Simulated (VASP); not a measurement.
Calculation: LDA (Ceperley-Alder, Perdew-Zunger), VASP's LDA PAW potentials (set 64) (plane waves; VASP).

Input for VASP

### INCAR
```
LCHARG = F
LMAXMIX = 4   # l cut-off of mixed one-centre charges
LWAVE = F
ALGO = Normal
NELM = 100
SIGMA = 0.01
IBRION = 8   # DFPT with symmetry
SYSTEM = BaTiO3
ISMEAR = 0   # Gaussian
NSW = 1   # most ionic steps
EDIFF = 1E-8   # SCF stop (eV)
PREC = Accurate
ENCUT = 520   # plane-wave cut-off (eV)
LASPH = T   # aspherical one-centre terms
LREAL = F
LEPSILON = T
```

File KPOINTS:
```
Automatic mesh
0
Gamma
7 7 7
0 0 0
```

### POSCAR
```
BaTiO3
3.9408620
  1.0000001058   0.0000000000   0.0000000000
  0.0000000000   1.0000001058   0.0000000000
  0.0000000000   0.0000000000   1.0161015325
Ba Ti O
1 1 3
Direct
  1.0000000000   0.0000000000   0.0003952610
  0.5000000000   0.5000000000   0.5143751258
  0.5000000000   0.5000000000   0.9775513573
  1.0000000000   0.5000000000   0.4858391279
  0.5000000000   0.0000000000   0.4858391279
```

POTCAR, in this order: Ba_sv Ti_sv O (LDA.64 set). Program: vasp_std.

Output

**OUTCAR**
```
 ion  position               nearest neighbor table
   1  0.000  0.000  0.000-   4 2.77   5 2.77   4 2.77   5 2.77   3 2.79   3 2.79   3 2.79   3 2.79
                             4 2.85   5 2.85   5 2.85   4 2.85   2 3.40   2 3.40   2 3.40   2 3.40
   2  0.500  0.500  0.514-   3 1.85   4 1.97   5 1.97   5 1.97   4 1.97   3 2.15   1 3.40   1 3.40
                             1 3.40   1 3.40   1 3.46   1 3.46   1 3.46   1 3.46
   3  0.500  0.500  0.978-   2 1.85   2 2.15   1 2.79   1 2.79   1 2.79   1 2.79
   4  0.000  0.500  0.486-   2 1.97   2 1.97   1 2.77   1 2.77   1 2.85   1 2.85
   5  0.500  0.000  0.486-   2 1.97   2 1.97   1 2.77   1 2.77   1 2.85   1 2.85
  LATTYP: Found a simple tetragonal cell.
 ALAT       =     3.9408624169
 C/A-ratio  =     1.0161014250
 Subroutine PRICEL returns:
 Original cell was already a primitive cell.
 Subroutine GETGRP returns: Found  8 space group operations
The static configuration has the point symmetry C_4v.
The dynamic configuration has the point symmetry C_4v.
 Subroutine INISYM returns: Found  8 space group operations
 Subroutine IBZKPT returns following result:
 Found     40 irreducible k-points:

 Following reciprocal coordinates:
            Coordinates               Weight
  0.000000  0.000000  0.000000      1.000000
  0.142857  0.000000  0.000000      4.000000
  0.285714  0.000000  0.000000      4.000000
  0.428571  0.000000  0.000000      4.000000
  0.142857  0.142857  0.000000      4.000000
  0.285714  0.142857  0.000000      8.000000
  0.428571  0.142857  0.000000      8.000000
  0.285714  0.285714  0.000000      4.000000
  0.428571  0.285714  0.000000      8.000000
  0.428571  0.428571  0.000000      4.000000
  0.000000  0.000000  0.142857      2.000000
  0.142857  0.000000  0.142857      8.000000
  0.285714  0.000000  0.142857      8.000000
  0.428571  0.000000  0.142857      8.000000
  0.142857  0.142857  0.142857      8.000000
  0.285714  0.142857  0.142857     16.000000
  0.428571  0.142857  0.142857     16.000000
  0.285714  0.285714  0.142857      8.000000
...
```

### OSZICAR
```
...
RMM:   2    -0.364172738816E+00    0.21760E-01   -0.25130E-02  3516   0.938E-01    0.279E-01
RMM:   3    -0.366153995909E+00   -0.19813E-02   -0.81244E-03  3665   0.474E-01    0.206E-01
RMM:   4    -0.367084034718E+00   -0.93004E-03   -0.28640E-03  3808   0.278E-01    0.105E-01
RMM:   5    -0.368124127501E+00   -0.10401E-02   -0.90225E-04  3772   0.169E-01    0.341E-02
RMM:   6    -0.368265307682E+00   -0.14118E-03   -0.37507E-04  4407   0.806E-02    0.169E-02
RMM:   7    -0.368269449262E+00   -0.41416E-05   -0.71603E-05  4362   0.401E-02    0.767E-03
RMM:   8    -0.368231415719E+00    0.38034E-04   -0.27135E-05  4077   0.227E-02    0.253E-03
RMM:   9    -0.368243246998E+00   -0.11831E-04   -0.23962E-05  4431   0.117E-02    0.147E-03
RMM:  10    -0.368243044972E+00    0.20203E-06   -0.10682E-05  4591   0.596E-03    0.829E-04
RMM:  11    -0.368243406495E+00   -0.36152E-06   -0.15161E-05  4412   0.361E-03    0.452E-04
RMM:  12    -0.368242907269E+00    0.49923E-06   -0.91091E-06  4414   0.196E-03    0.123E-04
RMM:  13    -0.368243007195E+00   -0.99926E-07   -0.52630E-06  4749   0.106E-03    0.177E-04
RMM:  14    -0.368242856410E+00    0.15078E-06   -0.34683E-06  4533   0.553E-04    0.142E-04
RMM:  15    -0.368242699677E+00    0.15673E-06   -0.17515E-06  4344   0.364E-04    0.740E-05
RMM:  16    -0.368242489889E+00    0.20979E-06   -0.13754E-06  4458   0.221E-04    0.396E-05
RMM:  17    -0.368242486332E+00    0.35569E-08   -0.77986E-07  4753   0.131E-04    0.298E-05
RMM:  18    -0.368242457134E+00    0.29198E-07   -0.32952E-07  4541   0.819E-05    0.209E-05
RMM:  19    -0.368242401798E+00    0.55336E-07   -0.31112E-07  4282   0.624E-05    0.113E-05
RMM:  20    -0.368242413642E+00   -0.11844E-07   -0.17643E-07  4650   0.431E-05    0.644E-06
RMM:  21    -0.368242401035E+00    0.12607E-07   -0.78663E-08  4427   0.329E-05    0.402E-06
RMM:  22    -0.368242396798E+00    0.42363E-08   -0.16482E-08  4393   0.269E-05    0.241E-06
 Linear response progress:
  Degree of freedom:   7/  9
       N       E                     dE             d eps       ncg     rms          rms(c)
RMM:   1    -0.377368872236E+00   -0.37737E+00    0.20323E-01 10586   0.352E+00
RMM:   2    -0.364034028140E+00    0.13335E-01   -0.22223E-02  8866   0.879E-01    0.173E-01
RMM:   3    -0.366383611305E+00   -0.23496E-02   -0.76509E-03  9442   0.362E-01    0.919E-02
RMM:   4    -0.368198956780E+00   -0.18153E-02   -0.26155E-03  9680   0.227E-01    0.290E-02
RMM:   5    -0.368523430535E+00   -0.32447E-03   -0.49063E-04 11262   0.880E-02    0.817E-03
RMM:   6    -0.368530775236E+00   -0.73447E-05   -0.11019E-04 11450   0.374E-02    0.371E-03
RMM:   7    -0.368505455118E+00    0.25320E-04   -0.26212E-05 10992   0.182E-02    0.139E-03
RMM:   8    -0.368496482648E+00    0.89725E-05   -0.11865E-05 11142   0.936E-03    0.516E-04
RMM:   9    -0.368499215128E+00   -0.27325E-05   -0.92389E-06 11633   0.479E-03    0.441E-04
RMM:  10    -0.368498360836E+00    0.85429E-06   -0.78331E-06 11607   0.257E-03    0.155E-04
RMM:  11    -0.368497361582E+00    0.99925E-06   -0.66953E-06 11775   0.145E-03    0.350E-05
RMM:  12    -0.368497029071E+00    0.33251E-06   -0.43805E-06 12061   0.802E-04    0.553E-05
RMM:  13    -0.368496958292E+00    0.70779E-07   -0.20468E-06 11669   0.476E-04    0.248E-05
RMM:  14    -0.368496807405E+00    0.15089E-06   -0.14899E-06 11966   0.288E-04    0.676E-06
RMM:  15    -0.368496866352E+00   -0.58947E-07   -0.84951E-07 12035   0.181E-04    0.188E-05
RMM:  16    -0.368496827019E+00    0.39333E-07   -0.45001E-07 11317   0.125E-04    0.614E-06
RMM:  17    -0.368496814849E+00    0.12170E-07   -0.32305E-07 12323   0.913E-05    0.619E-06
RMM:  18    -0.368496814630E+00    0.21891E-09   -0.20888E-07 11662   0.717E-05    0.452E-06
RMM:  19    -0.368496802175E+00    0.12456E-07   -0.14141E-07 10875   0.633E-05    0.110E-06
RMM:  20    -0.368496805530E+00   -0.33556E-08   -0.14498E-07 11053   0.558E-05    0.146E-06
RMM:  21    -0.368496805526E+00    0.41428E-11   -0.39355E-08 10305   0.517E-05    0.889E-07
 Linear response progress:
  Degree of freedom:   8/  9
       N       E                     dE             d eps       ncg     rms          rms(c)
RMM:   1    -0.368466448646E+00   -0.36847E+00    0.19242E-01  9699   0.300E+00
RMM:   2    -0.359989275154E+00    0.84772E-02   -0.20989E-02  8801   0.563E-01    0.109E-01
RMM:   3    -0.361484061843E+00   -0.14948E-02   -0.35665E-03  9474   0.217E-01    0.536E-02
RMM:   4    -0.362915175957E+00   -0.14311E-02   -0.10028E-03  9196   0.134E-01    0.159E-02
RMM:   5    -0.363039247105E+00   -0.12407E-03   -0.30217E-04 10912   0.529E-02    0.533E-03
RMM:   6    -0.363060846582E+00   -0.21599E-04   -0.10698E-04 11451   0.271E-02    0.197E-03
RMM:   7    -0.363042949591E+00    0.17897E-04   -0.62847E-05 11196   0.169E-02    0.102E-03
RMM:   8    -0.363054992435E+00   -0.12043E-04   -0.37232E-05 11280   0.108E-02    0.445E-04
RMM:   9    -0.363054291210E+00    0.70123E-06   -0.26440E-05 11551   0.737E-03    0.339E-04
RMM:  10    -0.363057805311E+00   -0.35141E-05   -0.17230E-05 11215   0.530E-03    0.105E-04
RMM:  11    -0.363059826811E+00   -0.20215E-05    0.19602E-07 11794   0.378E-03    0.975E-05
RMM:  12    -0.363061725222E+00   -0.18984E-05   -0.42645E-06 11022   0.284E-03    0.696E-05
RMM:  13    -0.363061246896E+00    0.47833E-06   -0.10100E-07 11158   0.210E-03    0.791E-05
RMM:  14    -0.363061425560E+00   -0.17866E-06   -0.99632E-07 12177   0.158E-03    0.116E-04
RMM:  15    -0.363061479230E+00   -0.53670E-07   -0.84527E-07 10804   0.121E-03    0.191E-04
RMM:  16    -0.363061512111E+00   -0.32881E-07    0.91131E-09 11421   0.934E-04    0.196E-04
RMM:  17    -0.363061484895E+00    0.27216E-07   -0.82790E-07 11651   0.726E-04    0.207E-04
RMM:  18    -0.363061599811E+00   -0.11492E-06   -0.54187E-07 10845   0.587E-04    0.226E-04
 Linear response progress:
  Degree of freedom:   9/  9
       N       E                     dE             d eps       ncg     rms          rms(c)
RMM:   1    -0.369538233455E+00   -0.36954E+00    0.18244E-01  6248   0.302E+00
RMM:   2    -0.360244110444E+00    0.92941E-02   -0.22434E-02  5681   0.619E-01    0.115E-01
RMM:   3    -0.361770165816E+00   -0.15261E-02   -0.36302E-03  6157   0.217E-01    0.565E-02
RMM:   4    -0.363183869872E+00   -0.14137E-02   -0.10085E-03  5876   0.135E-01    0.165E-02
RMM:   5    -0.363311649557E+00   -0.12778E-03   -0.30452E-04  6931   0.527E-02    0.865E-03
RMM:   6    -0.363337095749E+00   -0.25446E-04   -0.11394E-04  6937   0.298E-02    0.327E-03
RMM:   7    -0.363334280503E+00    0.28152E-05   -0.70381E-05  7374   0.182E-02    0.176E-03
RMM:   8    -0.363338555124E+00   -0.42746E-05   -0.40905E-05  7066   0.118E-02    0.902E-04
RMM:   9    -0.363335441884E+00    0.31132E-05   -0.20358E-05  7255   0.818E-03    0.363E-04
RMM:  10    -0.363336774158E+00   -0.13323E-05   -0.16688E-05  7473   0.578E-03    0.234E-04
RMM:  11    -0.363338760901E+00   -0.19867E-05   -0.20629E-06  7338   0.420E-03    0.115E-04
RMM:  12    -0.363339946815E+00   -0.11859E-05   -0.38368E-06  7416   0.309E-03    0.889E-05
RMM:  13    -0.363340480885E+00   -0.53407E-06   -0.15964E-06  7205   0.234E-03    0.284E-05
RMM:  14    -0.363340586584E+00   -0.10570E-06   -0.14075E-06  7510   0.180E-03    0.686E-05
RMM:  15    -0.363340651031E+00   -0.64447E-07   -0.69951E-07  7816   0.137E-03    0.103E-04
RMM:  16    -0.363340609313E+00    0.41718E-07    0.56987E-07  7025   0.109E-03    0.149E-04
RMM:  17    -0.363340674220E+00   -0.64906E-07   -0.10452E-07  7610   0.872E-04    0.170E-04
RMM:  18    -0.363340701422E+00   -0.27203E-07    0.41705E-07  7407   0.718E-04    0.182E-04
RMM:  19    -0.363340747590E+00   -0.46167E-07   -0.86311E-08  6899   0.603E-04    0.188E-04
RMM:  20    -0.363340800237E+00   -0.52647E-07    0.15553E-07  7168   0.544E-04    0.181E-04
 Linear response finished
```

File OUTCAR:
```
------------------------ aborting loop because EDIFF is reached ----------------------------------------

 HEAD OF MICROSCOPIC STATIC DIELECTRIC TENSOR (INDEPENDENT PARTICLE, excluding Hartree and local field effects)
 ------------------------------------------------------
           6.817865     0.000000     0.000000
           0.000000     6.817865    -0.000000
           0.000000     0.000000     6.482520
 ------------------------------------------------------

 MACROSCOPIC STATIC DIELECTRIC TENSOR (including local field effects in DFT)
 ------------------------------------------------------
           6.576761     0.000000     0.000000
           0.000000     6.576761    -0.000000
           0.000000    -0.000000     5.983363
 ------------------------------------------------------

 PIEZOELECTRIC TENSOR (including local field effects)  for field in x, y, z        (e  Angst)
          XX          YY          ZZ          XY          YZ          ZX
  --------------------------------------------------------------------------------
  x     0.00000     0.00000     0.00000     0.00000     0.00000     0.22586
  y    -0.00000     0.00000     0.00000     0.00000     0.22586     0.00000
  z     0.61865     0.61865     0.25834     0.00000     0.00000     0.00000

 PIEZOELECTRIC TENSOR (including local field effects)  for field in x, y, z        (C/m^2)
          XX          YY          ZZ          XY          YZ          ZX
  --------------------------------------------------------------------------------
  x     0.00000     0.00000     0.00000     0.00000     0.00000     0.05819
  y    -0.00000     0.00000     0.00000     0.00000     0.05819     0.00000
  z     0.15938     0.15938     0.06656     0.00000     0.00000     0.00000

 BORN EFFECTIVE CHARGES (including local field effects) (in |e|, cummulative output)
 ---------------------------------------------------------------------------------
 ion    1
    1     2.74148     0.00000     0.00000
    2     0.00000     2.74148     0.00000
    3     0.00000     0.00000     2.81138
 ion    2
    1     7.17319     0.00000     0.00000
    2     0.00000     7.17319     0.00000
    3     0.00000    -0.00000     6.09765
 ion    3
    1    -2.06772     0.00000     0.00000
    2     0.00000    -2.06772     0.00000
    3     0.00000    -0.00000    -4.91517
 ion    4
    1    -5.68678     0.00000     0.00000
    2     0.00000    -2.16018     0.00000
    3     0.00000    -0.00000    -1.99693
 ion    5
    1    -2.16018     0.00000     0.00000
    2     0.00000    -5.68678     0.00000
    3     0.00000    -0.00000    -1.99693

   1 f  =   15.346305 THz    96.423677 2PiTHz  511.897631 cm-1    63.467189 meV
             X         Y         Z           dx          dy          dz
      0.000000  0.000000  0.001583    -0.000000   -0.000000   -0.002902
      1.970431  1.970431  2.059721    -0.000000    0.000000   -0.049520
      1.970431  1.970431  3.914424     0.000000   -0.000000    0.845576
      0.000000  1.970431  1.945453    -0.000000   -0.000000   -0.375860
      1.970431  0.000000  1.945453     0.000000    0.000000   -0.375860

   2 f  =   14.343913 THz    90.125466 2PiTHz  478.461450 cm-1    59.321633 meV
             X         Y         Z           dx          dy          dz
      0.000000  0.000000  0.001583    -0.004728   -0.000788    0.000000
      1.970431  1.970431  2.059721     0.119828    0.019984    0.000000
      1.970431  1.970431  3.914424    -0.446519   -0.074469   -0.000000
      0.000000  1.970431  1.945453     0.729824   -0.079378    0.000000
      1.970431  0.000000  1.945453    -0.475957    0.121717    0.000000

   3 f  =   14.343913 THz    90.125466 2PiTHz  478.461450 cm-1    59.321633 meV
             X         Y         Z           dx          dy          dz
      0.000000  0.000000  0.001583     0.000788   -0.004728   -0.000000
      1.970431  1.970431  2.059721    -0.019984    0.119828    0.000000
      1.970431  1.970431  3.914424     0.074469   -0.446519   -0.000000
      0.000000  1.970431  1.945453    -0.121717   -0.475957    0.000000
      1.970431  0.000000  1.945453     0.079378    0.729824    0.000000

   4 f  =    8.870053 THz    55.732189 2PiTHz  295.873135 cm-1    36.683577 meV
             X         Y         Z           dx          dy          dz
      0.000000  0.000000  0.001583    -0.014074   -0.013039    0.000000
      1.970431  1.970431  2.059721    -0.019050   -0.017650    0.000000
      1.970431  1.970431  3.914424     0.545852    0.505719   -0.000000
      0.000000  1.970431  1.945453     0.017997   -0.453188   -0.000000
      1.970431  0.000000  1.945453    -0.489152    0.016674   -0.000000

   5 f  =    8.870053 THz    55.732189 2PiTHz  295.873135 cm-1    36.683577 meV
             X         Y         Z           dx          dy          dz
      0.000000  0.000000  0.001583    -0.013039    0.014074    0.000000
      1.970431  1.970431  2.059721    -0.017650    0.019050    0.000000
      1.970431  1.970431  3.914424     0.505719   -0.545852   -0.000000
      0.000000  1.970431  1.945453     0.016674    0.489152    0.000000
      1.970431  0.000000  1.945453    -0.453188   -0.017997   -0.000000

   6 f  =    8.838012 THz    55.530865 2PiTHz  294.804336 cm-1    36.551063 meV
             X         Y         Z           dx          dy          dz
      0.000000  0.000000  0.001583     0.000000    0.000000    0.000000
      1.970431  1.970431  2.059721     0.000000   -0.000000   -0.000000
      1.970431  1.970431  3.914424    -0.000000    0.000000    0.000000
      0.000000  1.970431  1.945453    -0.000000   -0.000000    0.707107
      1.970431  0.000000  1.945453     0.000000   -0.000000   -0.707107

   7 f  =    8.570370 THz    53.849225 2PiTHz  285.876782 cm-1    35.444188 meV
             X         Y         Z           dx          dy          dz
      0.000000  0.000000  0.001583     0.000000    0.000000   -0.060162
      1.970431  1.970431  2.059721    -0.000000    0.000000    0.753410
      1.970431  1.970431  3.914424    -0.000000   -0.000000   -0.316442
      0.000000  1.970431  1.945453    -0.000000    0.000000   -0.405351
      1.970431  0.000000  1.945453     0.000000   -0.000000   -0.405351

   8 f  =    5.523111 THz    34.702733 2PiTHz  184.231167 cm-1    22.841743 meV
...
```
(Selected blocks of OUTCAR.)

The dielectric response may not be converged in the k-mesh; for small gaps it tends to come out too large.

The compound is BaTiO3 in the tetragonal perovskite structure. It was relaxed first and kept its tetragonal symmetry. At this level it is a saddle point, not a minimum: a degenerate pair of Γ modes, beyond the part of the list shown, is imaginary (84i cm⁻¹), with Ti moving against O perpendicular to the polar axis.
